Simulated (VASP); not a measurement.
Consider the following.

```xyz
2
Lattice="0.0000 2.9250 2.9250 2.9250 0.0000 2.9250 2.9250 2.9250 0.0000" Properties=species:S:1:pos:R:3 pbc="T T T"
Hg     0.0000     0.0000     0.0000
S      1.4625     1.4625     1.4625
```

Level of theory: r2SCAN meta-GGA, VASP's PBE PAW potentials (set 64) (plane waves; VASP). Settings: 520 eV cut-off, 7×7×7 Γ-centred mesh, Gaussian smearing of 0.050 eV, potentials Hg S.

Energy and stress use the plane-wave basis of the starting cell.

**Question.** The ions, cell shape and volume are relaxed. What does this cell relax into?

**Answer.** 
```xyz
2
Lattice="0.0000 2.9687 2.9687 2.9687 0.0000 2.9687 2.9687 2.9687 0.0000" Properties=species:S:1:pos:R:3 pbc="T T T"
Hg     0.0000     0.0000     0.0000
S      1.4843     1.4843     1.4843
```
Space group F-43m (216), at a tolerance of 0.03 Å.

**Question.** How do energy and volume change from the first to the last step?

**Answer.** The energy (σ→0) changes by -9.9 meV/atom and the volume by +4.5 %, in 3 ionic steps.

```json
[
 {"step": "1", "E(σ→0) (eV)": "-57.7193", "max force (eV/Å)": "0.000", "pressure (GPa)": "2.90", "volume (Å³)": "50.05"},
 {"step": "2", "E(σ→0) (eV)": "-57.7352", "max force (eV/Å)": "0.000", "pressure (GPa)": "-1.13", "volume (Å³)": "53.41"},
 {"step": "3", "E(σ→0) (eV)": "-57.7390", "max force (eV/Å)": "0.000", "pressure (GPa)": "0.01", "volume (Å³)": "52.32"}
]
```

The compound is HgS in the zinc blende structure, metacinnabar; cinnabar is the stable form. This run relaxes it. Symmetry was kept, so distortions that lower it aren't found.
